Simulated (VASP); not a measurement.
CdSe (relaxed from the wurtzite structure, space group P6_3mc) is relaxed at rising pressure, each step from the one before. Symmetry mostly holds the structure type, and other phases were not tried. The mesh follows the cell, and a change of mesh leaves a small step in the series.

Input:

```
CdSe
1.0
    4.31045     0.00000     0.00000
   -2.15523     3.73296     0.00000
    0.00000     0.00000     7.03990
Cd Se
2 2
Direct
  0.33333   0.66667   0.99978
  0.66667   0.33333   0.49978
  0.33333   0.66667   0.37522
  0.66667   0.33333   0.87522
```

All values below come from PBEsol GGA, VASP's PBE PAW potentials (set 64) (plane waves; VASP). Numerical set-up: 500 eV cut-off, 6×6×3 Γ-centred mesh, Gaussian smearing of 0.050 eV, potentials Cd Se.

Energy and stress use the plane-wave basis of the starting cell.

| P (GPa) | V (Å³/atom) | H − H(0) (eV/atom) | space group | k-mesh |
|---|---|---|---|---|
| 0 | 28.32 | 0.000 | P6_3mc | 6×6×3 |
| 5 | [?] | [?] | P6_3mc | 6×6×4 |
| 10 | [?] | [?] | P6_3mc | 6×6×4 |
| 20 | 22.51 | 3.104 | P6_3mc | 7×7×4 |
| 30 | 20.58 | 4.449 | P6_3mc | 7×7×3 |

Q: Some entries are withheld; supply them.

A: 
- 10, V (Å³/atom): 24.65
- 10, H − H(0) (eV/atom): 1.638
- 5, V (Å³/atom): 26.15
- 5, H − H(0) (eV/atom): 0.847

Pressures at which the relaxation failed are left out.

The structure was generated: CdSe was put into the wurtzite type (P6_3mc), which need not be its known phase.
